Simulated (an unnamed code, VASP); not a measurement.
## Sn in two plane-wave programs

Wanted: the spread between two codes on one cell, functional and k mesh. The cell is taken from a series of runs on this material, whose earlier steps may have relaxed, scaled, displaced or heated it; both programs get it as it stands.

Method: plane waves, with VASP 6.6.1 beside it; PBEsol, in the unnamed code.

## (1) Set-up

Symmetry: Fd-3m, No. 227, cubic system. Conventional cell: a = 6.540 Å, b = 6.540 Å, c = 6.540 Å, α = 90.00°, β = 90.00°, γ = 90.00°. Nearest to Sn lie 4 Sn at 2.83 Å.

## (2) VASP: zone-centre phonons, PBEsol

Second derivatives magnify differences that forces hide, and they need a tight electronic threshold.

Lines of VASP's logs that name or quote its potential files are left out.

Contents of INCAR:

```
SYSTEM = Sn
PREC = Accurate
ENCUT = 500
EDIFF = 1E-08
NELM = 120
ISMEAR = 0
SIGMA = 0.02
LREAL = .FALSE.
ALGO = Normal
GGA = PS
NBANDS = 69
LORBIT = 11
LWAVE = .FALSE.
LCHARG = .FALSE.
ISIF = 2
IBRION = 8
LASPH = .TRUE.
GGA_COMPAT = .FALSE.
KPAR = 2
```

Contents of POSCAR:

```
Sn
1.0
    6.5400461644      0.0000000000      0.0000000000
    0.0000000000      6.5400461644      0.0000000000
    0.0000000000      0.0000000000      6.5400461644
Sn
8
Direct
    0.0000000000      0.0000000000      0.0000000000
    0.5000000000      0.5000000000      0.0000000000
    0.5000000000      0.0000000000      0.5000000000
    0.0000000000      0.5000000000      0.5000000000
    0.2500000000      0.2500000000      0.2500000000
    0.7500000000      0.7500000000      0.2500000000
    0.7500000000      0.2500000000      0.7500000000
    0.2500000000      0.7500000000      0.7500000000
```

Contents of KPOINTS:

```
Automatic mesh
0
Gamma
6 6 6
0 0 0
```

PAW data sets: Sn_d (PBE family, release 64).

The run is started by

```bash
$ mpirun -np 2 vasp_std
```

Numbers of over 12 decimals in the logs are rounded to 6 here.

The log of the run:

```text
[banner, memory and clock lines left out]
running    2 mpi-ranks, on    1 nodes
 distrk:  each k-point on    1 cores,    2 groups
 distr:  one band on    1 cores,    1 groups

 POSCAR found type information on POSCAR Sn
 POSCAR found :  1 types and       8 ions
|                                                                             |
|               ----> ADVICE to this user running VASP <----                  |
|                                                                             |
|     You enforced a specific xc type in the INCAR file but a different       |
|     [... a line on the potential file left out ...]
|     I HOPE YOU KNOW WHAT YOU ARE DOING!                                     |
|                                                                             |

 LDA part: xc-table for (Slater+PW92), standard interpolation
 POSCAR, INCAR and KPOINTS ok, starting setup
 FFT: planning ... GRIDC
 FFT: planning ... GRID_SOFT
 FFT: planning ... GRID
 WAVECAR not read
 entering main loop
       N       E                     dE             d eps       ncg     rms          rms(c)
DAV:   1     0.128541081320E+04    0.12854E+04   -0.53012E+04  2925   0.231E+03
DAV:   2     0.187626536027E+03   -0.10978E+04   -0.10720E+04  2760   0.655E+02
DAV:   3    -0.194153798615E+02   -0.20704E+03   -0.19987E+03  3001   0.229E+02
DAV:   4    -0.337875609448E+02   -0.14372E+02   -0.14187E+02  3150   0.661E+01
DAV:   5    -0.342413710487E+02   -0.45381E+00   -0.45300E+00  3618   0.119E+01    0.649E+00
DAV:   6    -0.339848025119E+02    0.25657E+00   -0.29704E-01  3477   0.351E+00    0.356E+00
DAV:   7    -0.338563496227E+02    0.12845E+00   -0.21523E-01  2999   0.295E+00    0.361E-01
DAV:   8    -0.338600773909E+02   -0.37278E-02   -0.28286E-02  3128   0.109E+00    0.145E-01
DAV:   9    -0.338610503615E+02   -0.97297E-03   -0.14979E-03  3962   0.198E-01    0.632E-02
DAV:  10    -0.338612968606E+02   -0.24650E-03   -0.33509E-04  3038   0.895E-02    0.890E-03
DAV:  11    -0.338613115445E+02   -0.14684E-04   -0.23545E-05  3782   0.202E-02    0.669E-03
DAV:  12    -0.338613127214E+02   -0.11769E-05   -0.28488E-06  3149   0.906E-03    0.143E-03
DAV:  13    -0.338613123899E+02    0.33150E-06   -0.31008E-07  3179   0.349E-03    0.410E-04
DAV:  14    -0.338613124550E+02   -0.65102E-07   -0.34031E-08  2184   0.913E-04    0.700E-05
DAV:  15    -0.338613124315E+02    0.23545E-07   -0.45894E-09  1690   0.477E-04    0.395E-05
DAV:  16    -0.338613124428E+02   -0.11371E-07   -0.19975E-09  1647   0.367E-04    0.282E-05
DAV:  17    -0.338613124372E+02    0.56243E-08   -0.10670E-09  1621   0.264E-04
   1 F= -.33861312E+02 E0= -.33861116E+02  d E =-.392612E-03
 Linear response reoptimize wavefunctions to high precision
DAV:   1    -0.338613124407E+02   -0.35216E-08   -0.54916E-10  1629   0.207E-04
DAV:   2    -0.338613124404E+02    0.32560E-09   -0.23982E-10  1629   0.138E-04
DAV:   3    -0.338613124408E+02   -0.38563E-09   -0.68387E-11  1619   0.111E-04
 Linear response DOF=           1
 Linear response progress:
  Degree of freedom:   1/  1
       N       E                     dE             d eps       ncg     rms          rms(c)
RMM:   1    -0.218651216940E+00   -0.21865E+00    0.56273E-01  9327   0.573E+00
RMM:   2    -0.225037412186E+00   -0.63862E-02   -0.22217E-02 12300   0.700E-01    0.694E-02
RMM:   3    -0.225281658540E+00   -0.24425E-03   -0.18682E-03 13069   0.193E-01    0.312E-02
RMM:   4    -0.225239151025E+00    0.42508E-04   -0.20256E-04 13050   0.600E-02    0.157E-02
RMM:   5    -0.225230193780E+00    0.89572E-05   -0.13221E-05 12639   0.202E-02    0.382E-03
RMM:   6    -0.225228791808E+00    0.14020E-05   -0.29082E-06 13371   0.679E-03    0.197E-03
RMM:   7    -0.225224510035E+00    0.42818E-05   -0.34062E-06 11759   0.231E-03    0.233E-04
RMM:   8    -0.225223051641E+00    0.14584E-05   -0.31449E-06 13752   0.104E-03    0.184E-04
RMM:   9    -0.225221924569E+00    0.11271E-05   -0.57573E-07 11921   0.426E-04    0.124E-04
RMM:  10    -0.225220782620E+00    0.11419E-05   -0.58197E-07 12986   0.267E-04    0.228E-05
RMM:  11    -0.225220925520E+00   -0.14290E-06    0.18087E-07 13544   0.157E-04    0.181E-05
RMM:  12    -0.225221035455E+00   -0.10993E-06    0.93566E-08 13814   0.113E-04    0.682E-06
RMM:  13    -0.225221043760E+00   -0.83051E-08    0.47139E-08 13801   0.983E-05    0.229E-06
 first order change of Fermi-energy   0.26037E-05
 force on displaced ion       1 direction 1 :  -7.472  -0.000   0.000
 Linear response finished
```

From OUTCAR (step 2):

```text
ion  position               nearest neighbor table
   1  0.000  0.000  0.000-   5 2.83   6 2.83   7 2.83   8 2.83
   2  0.500  0.500  0.000-   5 2.83   6 2.83   7 2.83   8 2.83
   3  0.500  0.000  0.500-   5 2.83   6 2.83   7 2.83   8 2.83
   4  0.000  0.500  0.500-   5 2.83   6 2.83   7 2.83   8 2.83
   5  0.250  0.250  0.250-   1 2.83   2 2.83   3 2.83   4 2.83
   6  0.750  0.750  0.250-   1 2.83   2 2.83   3 2.83   4 2.83
   7  0.750  0.250  0.750-   1 2.83   2 2.83   3 2.83   4 2.83
   8  0.250  0.750  0.750-   1 2.83   2 2.83   3 2.83   4 2.83

  LATTYP: Found a simple cubic cell.
 ALAT       =     6.5400461644

 Subroutine GETGRP returns: Found 48 space group operations
 (whereof 24 operations were pure point group operations)

The static configuration has the point symmetry T_d .
 The point group associated with its full space group is O_h .

 Found     20 irreducible k-points:

   k-points           NKPTS =     20   k-points in BZ     NKDIM =     20   number of bands    NBANDS=     69

   dimension x,y,z NGX =    48 NGY =   48 NGZ =   48
   dimension x,y,z NGXF=    96 NGYF=   96 NGZF=   96

   ENCUT  =  500.0 eV  36.75 Ry    6.06 a.u.  11.92 11.92 11.92*2*pi/ulx,y,z

   NELECT =     112.0000    total number of electrons

 k-points in reciprocal lattice and weights: Automatic mesh
   0.00000000  0.00000000  0.00000000       0.005
   0.16666667  0.00000000  0.00000000       0.028
   0.33333333  0.00000000  0.00000000       0.028
   0.50000000  0.00000000  0.00000000       0.014
   0.16666667  0.16666667  0.00000000       0.056
   0.33333333  0.16666667  0.00000000       0.111
   0.50000000  0.16666667  0.00000000       0.056
   0.33333333  0.33333333  0.00000000       0.056
   0.50000000  0.33333333  0.00000000       0.056
[...]
0.50000000  0.50000000  0.33333333       0.028
   0.50000000  0.50000000  0.50000000       0.005

 average (electrostatic) potential at core
       1-101.5329       2-101.5329       3-101.5329       4-101.5329       5-101.5329
       6-101.5329       7-101.5329       8-101.5329

  Total       -0.1232664     -0.1232664     -0.1232664      0.0000000     -0.0000000      0.0000000
  in kB       -0.7060134     -0.7060134     -0.7060134      0.0000000     -0.0000000      0.0000000
  external PRESSURE =      -0.7060134 kB  Pullay stress =       0.0000000 kB

  energy-cutoff  :      500.00
  volume of cell :      279.73
      direct lattice vectors                 reciprocal lattice vectors
     6.540046164  0.000000000  0.000000000     0.152904119  0.000000000  0.000000000
     0.000000000  6.540046164  0.000000000     0.000000000  0.152904119  0.000000000
     0.000000000  0.000000000  6.540046164     0.000000000  0.000000000  0.152904119

 POSITION                                       TOTAL-FORCE (eV/Angst)
 -----------------------------------------------------------------------------------
[...]
4.90503      4.90503      1.63501        -0.000000     -0.000000      0.000000
      4.90503      1.63501      4.90503         0.000000      0.000000     -0.000000
      1.63501      4.90503      4.90503        -0.000000      0.000000     -0.000000
 -----------------------------------------------------------------------------------
    total drift:                                0.000000      0.000000      0.000000

 Eigenvectors and eigenvalues of the dynamical matrix
 ----------------------------------------------------

   1 f  =    5.283706 THz    33.198505 2PiTHz  176.245470 cm-1    21.851643 meV
             X         Y         Z           dx          dy          dz
      0.000000  0.000000  0.000000    -0.127171    0.170767    0.082692
      3.270023  3.270023  0.000000    -0.409470   -0.169136   -0.082692
      3.270023  0.000000  3.270023     0.409470   -0.170767    0.039443
      0.000000  3.270023  3.270023     0.127171    0.169136   -0.039443
      1.635012  1.635012  1.635012    -0.061883    0.246696   -0.311101
      4.905035  4.905035  1.635012     0.060252    0.289944    0.311101
      4.905035  1.635012  4.905035    -0.060252   -0.246696    0.028802
      1.635012  4.905035  4.905035     0.061883   -0.289944   -0.028802

   2 f  =    5.283706 THz    33.198505 2PiTHz  176.245470 cm-1    21.851643 meV
             X         Y         Z           dx          dy          dz
      0.000000  0.000000  0.000000     0.236411   -0.063264   -0.255904
      3.270023  3.270023  0.000000    -0.008506   -0.304574    0.255904
      3.270023  0.000000  3.270023     0.008506    0.063264    0.178278
      0.000000  3.270023  3.270023    -0.236411    0.304574   -0.178278
      1.635012  1.635012  1.635012     0.222732    0.103138   -0.243113
      4.905035  4.905035  1.635012     0.145105   -0.331044    0.243113
      4.905035  1.635012  4.905035    -0.145105   -0.103138   -0.001803
      1.635012  4.905035  4.905035    -0.222732    0.331044    0.001803

   3 f  =    5.283706 THz    33.198505 2PiTHz  176.245470 cm-1    21.851643 meV
             X         Y         Z           dx          dy          dz
      0.000000  0.000000  0.000000     0.002174   -0.286826    0.031565
      3.270023  3.270023  0.000000    -0.076629   -0.174495   -0.031565
      3.270023  0.000000  3.270023     0.076629    0.286826   -0.361123
      0.000000  3.270023  3.270023    -0.002174    0.174495    0.361123
      1.635012  1.635012  1.635012     0.395439   -0.159116    0.016764
      4.905035  4.905035  1.635012     0.065881    0.233571   -0.016764
      4.905035  1.635012  4.905035    -0.065881    0.159116   -0.095567
      1.635012  4.905035  4.905035    -0.395439   -0.233571    0.095567

   4 f  =    5.283706 THz    33.198505 2PiTHz  176.245470 cm-1    21.851643 meV
             X         Y         Z           dx          dy          dz
      0.000000  0.000000  0.000000    -0.159455    0.026027   -0.418916
      3.270023  3.270023  0.000000    -0.100878    0.159063    0.418916
      3.270023  0.000000  3.270023     0.100878   -0.026027   -0.113702
      0.000000  3.270023  3.270023     0.159455   -0.159063    0.113702
      1.635012  1.635012  1.635012     0.173764    0.282773    0.095806
      4.905035  4.905035  1.635012    -0.358855   -0.022441   -0.095806
      4.905035  1.635012  4.905035     0.358855   -0.282773   -0.037230
      1.635012  4.905035  4.905035    -0.173764    0.022441    0.037230

   5 f  =    5.283706 THz    33.198505 2PiTHz  176.245470 cm-1    21.851643 meV
             X         Y         Z           dx          dy          dz
      0.000000  0.000000  0.000000     0.230622   -0.219920    0.032730
      3.270023  3.270023  0.000000    -0.256401    0.265761   -0.032730
      3.270023  0.000000  3.270023     0.256401    0.219920    0.104915
      0.000000  3.270023  3.270023    -0.230622   -0.265761   -0.104915
      1.635012  1.635012  1.635012    -0.091743    0.048982   -0.000671
      4.905035  4.905035  1.635012     0.045902   -0.023203    0.000671
      4.905035  1.635012  4.905035    -0.045902   -0.048982   -0.486352
      1.635012  4.905035  4.905035     0.091743    0.023203    0.486352

   6 f  =    5.283706 THz    33.198505 2PiTHz  176.245470 cm-1    21.851643 meV
             X         Y         Z           dx          dy          dz
      0.000000  0.000000  0.000000     0.315151    0.292447   -0.010790
      3.270023  3.270023  0.000000    -0.021732    0.047431    0.010790
      3.270023  0.000000  3.270023     0.021732   -0.292447   -0.249632
      0.000000  3.270023  3.270023    -0.315151   -0.047431    0.249632
      1.635012  1.635012  1.635012    -0.039728   -0.266131   -0.290949
      4.905035  4.905035  1.635012    -0.300150   -0.027289    0.290949
      4.905035  1.635012  4.905035     0.300150    0.266131   -0.045934
      1.635012  4.905035  4.905035     0.039728    0.027289    0.045934

   7 f  =    5.114778 THz    32.137098 2PiTHz  170.610632 cm-1    21.153013 meV
             X         Y         Z           dx          dy          dz
      0.000000  0.000000  0.000000    -0.306620   -0.111518    0.136191
      3.270023  3.270023  0.000000    -0.306620   -0.111518    0.136191
      3.270023  0.000000  3.270023    -0.306620   -0.111518    0.136191
      0.000000  3.270023  3.270023    -0.306620   -0.111518    0.136191
      1.635012  1.635012  1.635012     0.306620    0.111518   -0.136191
      4.905035  4.905035  1.635012     0.306620    0.111518   -0.136191
      4.905035  1.635012  4.905035     0.306620    0.111518   -0.136191
      1.635012  4.905035  4.905035     0.306620    0.111518   -0.136191

   8 f  =    5.114778 THz    32.137098 2PiTHz  170.610632 cm-1    21.153013 meV
             X         Y         Z           dx          dy          dz
      0.000000  0.000000  0.000000     0.175982   -0.200134    0.232329
      3.270023  3.270023  0.000000     0.175982   -0.200134    0.232329
      3.270023  0.000000  3.270023     0.175982   -0.200134    0.232329
      0.000000  3.270023  3.270023     0.175982   -0.200134    0.232329
      1.635012  1.635012  1.635012    -0.175982    0.200134   -0.232329
      4.905035  4.905035  1.635012    -0.175982    0.200134   -0.232329
      4.905035  1.635012  4.905035    -0.175982    0.200134   -0.232329
      1.635012  4.905035  4.905035    -0.175982    0.200134   -0.232329

   9 f  =    5.114778 THz    32.137098 2PiTHz  170.610632 cm-1    21.153013 meV
             X         Y         Z           dx          dy          dz
      0.000000  0.000000  0.000000     0.003812    0.269277    0.229075
      3.270023  3.270023  0.000000     0.003812    0.269277    0.229075
      3.270023  0.000000  3.270023     0.003812    0.269277    0.229075
      0.000000  3.270023  3.270023     0.003812    0.269277    0.229075
      1.635012  1.635012  1.635012    -0.003812   -0.269277   -0.229075
      4.905035  4.905035  1.635012    -0.003812   -0.269277   -0.229075
      4.905035  1.635012  4.905035    -0.003812   -0.269277   -0.229075
      1.635012  4.905035  4.905035    -0.003812   -0.269277   -0.229075

  10 f  =    4.419241 THz    27.766908 2PiTHz  147.410002 cm-1    18.276503 meV
             X         Y         Z           dx          dy          dz
      0.000000  0.000000  0.000000    -0.369070    0.024128    0.013841
      3.270023  3.270023  0.000000     0.369070   -0.024128    0.013841
      3.270023  0.000000  3.270023     0.369070    0.024128   -0.013841
      0.000000  3.270023  3.270023    -0.369070   -0.024128   -0.013841
      1.635012  1.635012  1.635012     0.013910    0.332578    0.047032
      4.905035  4.905035  1.635012    -0.013910   -0.332578    0.047032
      4.905035  1.635012  4.905035    -0.013910    0.332578   -0.047032
      1.635012  4.905035  4.905035     0.013910   -0.332578   -0.047032

  11 f  =    4.419241 THz    27.766908 2PiTHz  147.410002 cm-1    18.276503 meV
             X         Y         Z           dx          dy          dz
      0.000000  0.000000  0.000000    -0.031576    0.009526   -0.020703
      3.270023  3.270023  0.000000     0.031576   -0.009526   -0.020703
      3.270023  0.000000  3.270023     0.031576    0.009526    0.020703
      0.000000  3.270023  3.270023    -0.031576   -0.009526    0.020703
    [... 145 further lines ...]
      4.905035  1.635012  4.905035    -0.296711    0.123811   -0.147082
      1.635012  4.905035  4.905035    -0.296711    0.123811   -0.147082

 ELASTIC MODULI CONTR FROM IONIC RELAXATION (kBar)
 Direction    XX          YY          ZZ          XY          YZ          ZX
 --------------------------------------------------------------------------------
 XX          -0.0000      0.0000      0.0000     -0.0000      0.0000     -0.0000
 YY           0.0000     -0.0000      0.0000     -0.0000     -0.0000      0.0000
 ZZ           0.0000      0.0000     -0.0000      0.0000     -0.0000     -0.0000
 XY          -0.0000     -0.0000      0.0000   -245.5036     -0.0000     -0.0000
 YZ           0.0000     -0.0000     -0.0000     -0.0000   -245.5036     -0.0000
 ZX          -0.0000      0.0000     -0.0000     -0.0000     -0.0000   -245.5036
 --------------------------------------------------------------------------------
```

[end of part 1 of 2]

[Lines on the potential files, build, host, timing and source positions are cut from VASP's logs without a mark.]

[Logs are printed without paths, hosts, clocks, repeated set-up lines and the standing remarks that a program may print on its own settings, such as how far it seeks lower states.]

[Hosts, paths, dates, database ids (printed as entryN), source tags and the programs' standing remarks are cut or masked in the printed files.]

[VASP runs that did not converge can be left out without a line of their own.]
